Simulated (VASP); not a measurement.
Calculation: PBE GGA, VASP's PBE PAW potentials (set 64) (plane waves; VASP).

The input files of a VASP run:

File POSCAR:
```
As
1.0
  3.7300460666  -1.9098517850  -0.0170143922
  3.7300460666   1.9098114251   0.0116330818
  2.7544675087   0.0236857725   3.1581029982
As
2
Cartesian
  2.3196047647   0.0053695914   0.7159455234
  7.8949548772   0.0182758212   2.4367761644
```

File KPOINTS:
```
Automatic mesh
0
Gamma
10 10 10
0 0 0
```

INCAR:
```
# general
SYSTEM   =  As
PREC     =  Accurate
ENCUT    =  480
LREAL    =  .False.   # projection in real space or not
LASPH    =  .True.

# electronic loop
EDIFF    =  1E-7   # SCF stop (eV)
NELM     =  100
ALGO     =  Normal   # blocked Davidson
LMAXMIX  =  4   # l cut-off of mixed one-centre charges

# smearing
ISMEAR   =  1   # Methfessel-Paxton
SIGMA    =  0.1   # width (eV)

# functional
GGA      =  PE   # PBE

# ions
IBRION   =  2
NSW      =  30
ISIF     =  2   # forces and stress, cell fixed
EDIFFG   =  -0.01   # ionic stop

# output
LWAVE    =  .False.
LCHARG   =  .False.
```

POTCAR, in this order: As (PBE.64 set). Program: vasp_std.

Q: Estimate the energy per atom (σ→0), band gap (on the k-mesh).

A: 
```yaml
energy per atom (σ→0): -4.673 eV/atom
band gap (on the k-mesh): none (metal, semimetal or under 0.01 eV)
```

### OSZICAR
```
...
DAV:   4    -0.934494295522E+01   -0.46491E-07   -0.20495E-07  8308   0.367E-03
   2 F= -.93449430E+01 E0= -.93449292E+01  d E =-.268415E-03
       N       E                     dE             d eps       ncg     rms          rms(c)
DAV:   1    -0.934503454897E+01   -0.91640E-04   -0.13578E-02  9389   0.713E-01    0.231E-02
DAV:   2    -0.934506761487E+01   -0.33066E-04   -0.35791E-04 10261   0.143E-01    0.788E-03
DAV:   3    -0.934506774471E+01   -0.12984E-06   -0.16288E-06 10806   0.111E-02    0.412E-03
DAV:   4    -0.934506783647E+01   -0.91759E-07   -0.30015E-07  9756   0.449E-03
   3 F= -.93450678E+01 E0= -.93450612E+01  d E =-.393296E-03
```

The compound is As in the a7 structure. This cell was strained or had an atom moved on purpose. Symmetry was kept, so distortions that lower it aren't found.
